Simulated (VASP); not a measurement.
# ThS2 (Fm-3m) in VASP: notebook

The runs below take ThS2 through single point, with PBE.

Everything below comes from runs of VASP 6.6.1. Logs are shortened: lines on timing, memory, paths and dates and some standing lists are left out, and cuts for length are marked.

### Step 1. The cell of the first run

It takes space group Fm-3m (No. 225, cubic). The conventional cell has a = 6.784 Å, b = 6.784 Å, c = 6.784 Å, α = 90.00°, β = 90.00°, γ = 90.00°. Th (site symmetry m-3m) has 8 S at 2.94 Å within 3.9 Å. Within 3.9 Å of S (site symmetry -43m) lie 4 Th at 2.94 Å and 6 S at 3.39 Å.

### Step 2. Single point, PBE

Input file INCAR:

```
SYSTEM = ThS2
  PREC = Accurate
  ENCUT = 500
  EDIFF = 1E-6
  ISMEAR = 0
  SIGMA = 0.1
  LREAL = .FALSE.
  LASPH = .TRUE.
  NELM = 200
  ALGO = Normal
  ISIF = 2
  LWAVE = .FALSE.
  LCHARG = .TRUE.
  GGA = PE
  LELF = .TRUE.
  LVHAR = .TRUE.
  NBANDS = 19
  GGA_COMPAT = .FALSE.
  LMAXMIX = 6
```

Input file KPOINTS:

```
regular mesh
0
G
  4 4 4
  0 0 0
```

Input file POSCAR:

```
ThS2
1.0
    0.0000000000      3.3921032015      3.3921032015
    3.3921032015      0.0000000000      3.3921032015
    3.3921032015      3.3921032015      0.0000000000
Th S
1 2
Direct
    0.0000000000      0.0000000000      0.0000000000
    0.2500000000      0.2500000000      0.2500000000
    0.7500000000      0.7500000000      0.7500000000
```

Potentials or basis: VASP PAW PBE potentials, release 64 (Th, S).

The run is started by

```sh
$ cat potpaw_PBE.64/Th/POTCAR potpaw_PBE.64/S/POTCAR > POTCAR
$ mpirun -np 1 vasp_std > vasp.out
```

OUTCAR:

```text
SYSTEM = ThS2
   PREC = Accurate
   ENCUT = 500
   EDIFF = 1E-6
   ISMEAR = 0
   LREAL = .FALSE.
   LASPH = .TRUE.
   NELM = 200
   ISIF = 2
   GGA = PE

 ion  position               nearest neighbor table
   1  0.000  0.000  0.000-   2 2.94   3 2.94   3 2.94   3 2.94   3 2.94   2 2.94   2 2.94   2 2.94

   2  0.250  0.250  0.250-   1 2.94   1 2.94   1 2.94   1 2.94
   3  0.750  0.750  0.750-   1 2.94   1 2.94   1 2.94   1 2.94

  LATTYP: Found a face centered cubic cell.
 ALAT       =     6.7842064030

  Lattice vectors:

 A1 = (   0.0000000000,   3.3921032015,   3.3921032015)
 A2 = (   3.3921032015,   0.0000000000,   3.3921032015)
 A3 = (   3.3921032015,   3.3921032015,   0.0000000000)

Analysis of symmetry for initial positions (statically):
=====================================================================
 Subroutine PRICEL returns:
 Original cell was already a primitive cell.

 Routine SETGRP: Setting up the symmetry group for a
 face centered cubic supercell.

 Subroutine GETGRP returns: Found 48 space group operations
 (whereof 48 operations were pure point group operations)
 out of a pool of 48 trial point group operations.

The static configuration has the point symmetry O_h .

Analysis of symmetry for dynamics (positions and initial velocities):
=====================================================================
 Subroutine PRICEL returns:
 Original cell was already a primitive cell.

 Routine SETGRP: Setting up the symmetry group for a
 face centered cubic supercell.

 Subroutine GETGRP returns: Found 48 space group operations
 (whereof 48 operations were pure point group operations)
 out of a pool of 48 trial point group operations.

The dynamic configuration has the point symmetry O_h .

 Subroutine INISYM returns: Found 48 space group operations
 (whereof 48 operations are pure point group operations),
 and found     1 'primitive' translations

----------------------------------------------------------------------------------------

                                     Primitive cell

  volume of cell :      78.0615

  direct lattice vectors                    reciprocal lattice vectors
     0.000000000  3.392103201  3.392103201    -0.147401176  0.147401176  0.147401176
     3.392103201  0.000000000  3.392103201     0.147401176 -0.147401176  0.147401176
     3.392103201  3.392103201  0.000000000     0.147401176  0.147401176 -0.147401176

  length of vectors
     4.797158353  4.797158353  4.797158353     0.255306325  0.255306325  0.255306325

  position of ions in fractional coordinates (direct lattice)
     0.000000000  0.000000000  0.000000000
     0.250000000  0.250000000  0.250000000
     0.750000000  0.750000000  0.750000000

  ion indices of the primitive-cell ions
   primitive index   ion index
                 1           1
                 2           2
                 3           3

----------------------------------------------------------------------------------------

 KPOINTS: regular mesh

Automatic generation of k-mesh.
 Grid dimensions read from file:
 generate k-points for:    4    4    4

 Generating k-lattice:

  Cartesian coordinates                     Fractional coordinates (reciprocal lattice)
    -0.036850294  0.036850294  0.036850294     0.250000000  0.000000000  0.000000000
     0.036850294 -0.036850294  0.036850294     0.000000000  0.250000000  0.000000000
     0.036850294  0.036850294 -0.036850294     0.000000000  0.000000000  0.250000000

  Length of vectors
     0.063826581  0.063826581  0.063826581

  Shift w.r.t. Gamma in fractional coordinates (k-lattice)
     0.000000000  0.000000000  0.000000000

 Subroutine IBZKPT returns following result:
 ===========================================

 Found      8 irreducible k-points:

 Following reciprocal coordinates:
            Coordinates               Weight
  0.000000  0.000000  0.000000      1.000000
  0.250000  0.000000  0.000000      8.000000
  0.500000  0.000000  0.000000      4.000000
  0.250000  0.250000  0.000000      6.000000
  0.500000  0.250000  0.000000     24.000000
 -0.250000  0.250000  0.000000     12.000000
  0.500000  0.500000  0.000000      3.000000
 -0.250000  0.500000  0.250000      6.000000
   k-points           NKPTS =      8   k-points in BZ     NKDIM =      8   number of bands    NBANDS=     19
   number of dos      NEDOS =    301   number of ions     NIONS =      3
   total plane-waves  NPLWV =  46656
   dimension x,y,z NGX =    36 NGY =   36 NGZ =   36
   dimension x,y,z NGXF=    72 NGYF=   72 NGZF=   72
   ions per type =               1   2
   NGX,Y,Z   is equivalent  to a cutoff of  12.48, 12.48, 12.48 a.u.
   NGXF,Y,Z  is equivalent  to a cutoff of  24.95, 24.95, 24.95 a.u.
 SYSTEM =  ThS2
   PREC   = accura    normal or accurate (medium, high low for compatibility)
   ISTART =      0    job   : 0-new  1-cont  2-samecut
   ICHARG =      2    charge: 1-file 2-atom 10-const
   ISPIN  =      1    spin polarized calculation?
   LNONCOLLINEAR =      F non collinear calculations
   LSORBIT =      F    spin-orbit coupling
   LASPH  =      T    aspherical Exc in radial PAW
   ENCUT  =  500.0 eV  36.75 Ry    6.06 a.u.   8.75  8.75  8.75*2*pi/ulx,y,z
   NELM   =    200;   NELMIN=  2; NELMDL= -5     # of ELM steps
   EDIFF  = 0.1E-05   stopping-criterion for ELM
   LREAL  =      F    real-space projection
   EDIFFG = 0.1E-04   stopping-criterion for IOM
   NSW    =      0    number of steps for IOM
   IBRION =     -1    ionic relax: 0-MD 1-quasi-New 2-CG
   NFREE  =      0    steps in history (QN), initial steepest desc. (CG)
   ISIF   =      2    stress and relaxation
   ISYM   =      2    0-nonsym 1-usesym 2-fastsym
   POTIM  = 0.5000    time-step for ionic-motion
   TEBEG  =    0.0;   TEEND  =   0.0 temperature during run
   PSTRESS=    0.0 pullay stress
   NELECT =      24.0000    total number of electrons
   NUPDOWN=      -1.0000    fix difference up-down
   EMIN   =  10.00;   EMAX   =-10.00  energy-range for DOS
   EFERMI =   0.00;   METHOD = LEGACY
   ISMEAR =     0;   SIGMA  =   0.10  broadening in eV -4-tet -1-fermi 0-gaus
   EFERMI_NEDOS =   21; number of points for ismear=-14 and -15
   IALGO  =     38    algorithm
   IMIX   =      4    mixing-type and parameters
     AMIX     =   0.40;   BMIX     =  1.00
     AMIX_MAG =   1.60;   BMIX_MAG =  1.00
  volume/ion in A,a.u.               =      26.02       175.60
  Fermi-wavevector in a.u.,A,eV,Ry     =   1.104925  2.088006 16.610803  1.220860
  Thomas-Fermi vector in A             =   2.241405
   LORBIT       =      0    0 simple, 1 ext, 2 COOP (PROOUT), +10 PAW based schemes
   GGA     = PE    functional components
   LHFCALC =     F    Hartree Fock is set to
   AEXX    =    0.0000 exact exchange contribution
   IVDW    =     0    specifies the selected vdW correction
   LEPSILON=     F    determine dielectric tensor
   LRPA    =     F    only Hartree local field effects (RPA)
 non-spin polarized calculation
 Gauss-broadening in eV      SIGMA  =   0.10
  energy-cutoff  :      500.00
  volume of cell :       78.06
 maximum number of plane-waves:      2006
 NGX is ok and might be reduce to    36
   NGX = 17   NGY = 17   NGZ = 17

 number of electron      24.0000002 magnetization

 Free energy of the ion-electron system (eV)
  ---------------------------------------------------
  ext. energy  EPLUGINS =         0.00000000
  ---------------------------------------------------
  free energy    TOTEN  =       -21.71577338 eV

  energy without entropy =      -21.71577338  energy(sigma->0) =      -21.71577338

 E-fermi :   4.8226     XC(G=0):  -9.5831

 val. band max:        4.2727541365   @ k =  -0.2500   0.2500   0.0000
 cond. band min:       6.8516462742   @ k =   0.5000   0.5000   0.0000
 fundamental gap:      2.5788921377
 Fermi energy:         4.8226035380

 k-point     1 :       0.0000    0.0000    0.0000
  band No.  band energies     occupation
      1     -34.3659      2.00000
      2     -12.2145      2.00000
      3     -12.2145      2.00000
      4     -12.2145      2.00000
      5      -7.7761      2.00000
      6      -5.9536      2.00000
[... 11 lines left out ...]
     18       8.2065      0.00000
     19       8.4836      0.00000

 k-point     2 :       0.2500    0.0000    0.0000
  band No.  band energies     occupation
      1     -34.3630      2.00000
      2     -12.4532      2.00000
      3     -12.2359      2.00000
      4     -12.2359      2.00000
      5      -7.2495      2.00000
      6      -6.2084      2.00000
[... 11 lines left out ...]
     18       7.8393      0.00000
     19       8.2555      0.00000

 k-point     3 :       0.5000    0.0000    0.0000
  band No.  band energies     occupation
      1     -34.3600      2.00000
      2     -12.6559      2.00000
      3     -12.2571      2.00000
      4     -12.2571      2.00000
      5      -7.0291      2.00000
      6      -6.0643      2.00000
[... 11 lines left out ...]
     18       7.8185      0.00000
     19       8.2516      0.00000

 k-point     4 :       0.2500    0.2500    0.0000
  band No.  band energies     occupation
      1     -34.3620      2.00000
      2     -12.4843      2.00000
      3     -12.2663      2.00000
      4     -12.2663      2.00000
      5      -6.9849      2.00000
      6      -6.3694      2.00000
[... 11 lines left out ...]
     18       8.0907      0.00000
     19       8.1239      0.00000

 k-point     5 :       0.5000    0.2500    0.0000
  band No.  band energies     occupation
      1     -34.3590      2.00000
      2     -12.6057      2.00000
      3     -12.3779      2.00000
      4     -12.2874      2.00000
      5      -6.6502      2.00000
      6      -6.2958      2.00000
[... 11 lines left out ...]
     18       7.9403      0.00000
     19       8.2505      0.00000

 k-point     6 :      -0.2500    0.2500    0.0000
  band No.  band energies     occupation
      1     -34.3600      2.00000
      2     -12.5359      2.00000
      3     -12.3973      2.00000
      4     -12.2573      2.00000
      5      -6.7137      2.00000
      6      -6.3741      2.00000
[... 11 lines left out ...]
     18       7.8708      0.00000
     19       8.2071      0.00000

 k-point     7 :       0.5000    0.5000    0.0000
  band No.  band energies     occupation
      1     -34.3581      2.00000
      2     -12.7060      2.00000
      3     -12.3172      2.00000
      4     -12.3172      2.00000
      5      -6.7105      2.00000
      6      -6.0912      2.00000
[... 11 lines left out ...]
     18       8.0443      0.00000
     19       8.0443      0.00000

 k-point     8 :      -0.2500    0.5000    0.2500
  band No.  band energies     occupation
      1     -34.3581      2.00000
      2     -12.5214      2.00000
      3     -12.5214      2.00000
      4     -12.3187      2.00000
      5      -6.3883      2.00000
      6      -6.3883      2.00000
[... 11 lines left out ...]
     18       7.7568      0.00000
     19       8.1793      0.00000

------------------------ aborting loop because EDIFF is reached ----------------------------------------

  FORCE on cell =-STRESS in cart. coord.  units (eV):
  Direction    XX          YY          ZZ          XY          YZ          ZX
  --------------------------------------------------------------------------------------
  -------------------------------------------------------------------------------------
  Total       -1.9094791     -1.9094791     -1.9094791     -0.0000000     -0.0000000      0.0000000
  in kB      -39.1911785    -39.1911785    -39.1911785     -0.0000000     -0.0000000      0.0000000
  external PRESSURE =     -39.1911785 kB  Pullay stress =       0.0000000 kB

 VOLUME and BASIS-vectors are now :
 -----------------------------------------------------------------------------
  energy-cutoff  :      500.00
  volume of cell :       78.06
      direct lattice vectors                 reciprocal lattice vectors
     0.000000000  3.392103201  3.392103201    -0.147401176  0.147401176  0.147401176
     3.392103201  0.000000000  3.392103201     0.147401176 -0.147401176  0.147401176
     3.392103201  3.392103201  0.000000000     0.147401176  0.147401176 -0.147401176

 POSITION                                       TOTAL-FORCE (eV/Angst)
 -----------------------------------------------------------------------------------
      0.00000      0.00000      0.00000         0.000000      0.000000      0.000000
      1.69605      1.69605      1.69605        -0.000000     -0.000000     -0.000000
      5.08815      5.08815      5.08815         0.000000      0.000000      0.000000
 -----------------------------------------------------------------------------------
    total drift:                                0.000000      0.000000      0.000000

  FREE ENERGIE OF THE ION-ELECTRON SYSTEM (eV)
  ---------------------------------------------------
  free  energy   TOTEN  =       -21.7157733825 eV

  energy  without entropy=      -21.7157733825  energy(sigma->0) =      -21.71577338
```

It took 23 s on 1 thread of Intel Xeon Platinum 8259CL at 2.50GHz (Skylake/Cascade Lake), shared host; peak memory 0.21 GiB.

Results:

| Quantity | Value |
| --- | --- |
| Free energy | -21.7158 eV |
| Pressure | -3.9 GPa |
| Band gap on the k mesh | 2.58 eV (least direct gap 2.59 eV) |

Levels at points of the mesh, in eV from the valence-band top:
```tsv
k point	band 8	band 9	band 10	band 11	band 12	band 13	band 14	band 15	band 16	band 17
(0.00, 0.00, 0.00)	-3.40	-3.40	-0.23	-0.23	-0.23	2.60	2.60	3.53	3.53	3.53
(0.50, 0.00, 0.00)	-2.66	-1.83	-1.54	-1.05	-1.05	2.81	3.26	3.26	3.39	3.39
(0.50, 0.50, 0.00)	-2.01	-2.01	-0.61	-0.61	-0.01	2.58	2.81	3.20	3.20	3.50
```

Caveat: the cell stands under tension; spin-orbit coupling is left out, which moves the levels of the heavy elements. A k mesh can miss the band edges.

### Step 3. Single point, PBE

This run uses another cell than the first one, of 27.39 Å³/atom.

Input file INCAR:

```
SYSTEM = ThS2
ALGO = Normal
EDIFF = 1E-6
ENCUT = 500
GGA = PE
GGA_COMPAT = .False.
ISIF = 2
ISMEAR = 0
LASPH = .True.
LCHARG = .False.
LMAXMIX = 6
LREAL = .False.
LWAVE = .False.
NBANDS = 19
NELM = 200
PREC = Accurate
SIGMA = 0.1
```

Input file KPOINTS:

```
k-points
0
Gamma
  4 4 4
  0 0 0
```

Input file POSCAR:

```
ThS2
1.0
    0.0000000000      3.4505992349      3.4505992349
    3.4505992349      0.0000000000      3.4505992349
    3.4505992349      3.4505992349      0.0000000000
Th S
1 2
Direct
    0.0000000000      0.0000000000      0.0000000000
    0.2500000000      0.2500000000      0.2500000000
    0.7500000000      0.7500000000      0.7500000000
```

Potentials or basis: VASP PAW PBE potentials, release 64 (Th, S).

The run is started by

```sh
$ cat potpaw_PBE.64/Th/POTCAR potpaw_PBE.64/S/POTCAR > POTCAR
$ mpirun -np 1 vasp_std > vasp.out
```

It took 21 s on 1 thread of Intel Xeon Platinum 8259CL at 2.50GHz (Skylake/Cascade Lake), shared host; peak memory 0.21 GiB.

The run converged. Its results:

```yaml
Free_energy: -21.5712 eV
Pressure: -7.3 GPa
Band_gap_on_the_k_mesh: 2.55 eV
```

Levels at points of the mesh, in eV from the valence-band top:
```tsv
k point	band 9	band 10	band 11	band 12	band 13	band 14	band 15	band 16
(0.00, 0.00, 0.00)	-3.19	-0.21	-0.21	-0.21	2.61	2.61	3.29	3.29
(0.50, 0.00, 0.00)	-1.79	-1.47	-1.01	-1.01	2.69	3.06	3.06	3.30
(0.50, 0.50, 0.00)	-1.95	-0.58	-0.58	0.00	2.55	2.69	3.00	3.00
```

Caveat: the cell stands under tension; spin-orbit coupling is left out, which moves the levels of the heavy elements. A k mesh can miss the band edges.

### Step 4. Single point, PBE

This run uses another cell than the first one, of 28.83 Å³/atom.

Input file INCAR:

```
ALGO = Normal ; EDIFF = 1E-6
ENCUT = 500 ; GGA = PE
GGA_COMPAT = False ; ISIF = 2
ISMEAR = 0 ; LASPH = True
LCHARG = False ; LMAXMIX = 6
LREAL = False ; LWAVE = False
NBANDS = 19 ; NELM = 200
PREC = Accurate ; SIGMA = 0.1
```

Input file KPOINTS:

```
k-points
0
Gamma
  4 4 4
```

Input file POSCAR:

```
ThS2
1.0
    0.0000000000      3.5101040188      3.5101040188
    3.5101040188      0.0000000000      3.5101040188
    3.5101040188      3.5101040188      0.0000000000
Th S
1 2
Direct
    0.0000000000      0.0000000000      0.0000000000
    0.2500000000      0.2500000000      0.2500000000
    0.7500000000      0.7500000000      0.7500000000
```

The run is started by

```sh
$ cat potpaw_PBE.64/Th/POTCAR potpaw_PBE.64/S/POTCAR > POTCAR
$ mpirun -np 1 vasp_std > vasp.out
```

Run time: 21 s. Hardware: 1 thread of Intel Xeon Platinum 8259CL at 2.50GHz (Skylake/Cascade Lake), shared host; peak memory 0.21 GiB.

Results (log left out):

- Free energy: -21.3380 eV
- Pressure: -9.9 GPa
- Band gap on the k mesh: 2.51 eV

Levels at points of the mesh, in eV from the valence-band top:
```tsv
k point	band 8	band 9	band 10	band 11	band 12	band 13	band 14	band 15	band 16	band 17
(0.00, 0.00, 0.00)	-3.00	-3.00	-0.20	-0.20	-0.20	2.60	2.60	3.05	3.05	3.05
(0.50, 0.00, 0.00)	-2.32	-1.75	-1.40	-0.98	-0.98	2.55	2.85	2.85	3.06	3.23
(0.50, 0.50, 0.00)	-1.89	-1.89	-0.55	-0.55	0.00	2.51	2.55	2.81	2.81	3.03
```

Caveat: the cell stands under tension; spin-orbit coupling is left out, which moves the levels of the heavy elements.

(Part 1 of 2 ends here.)
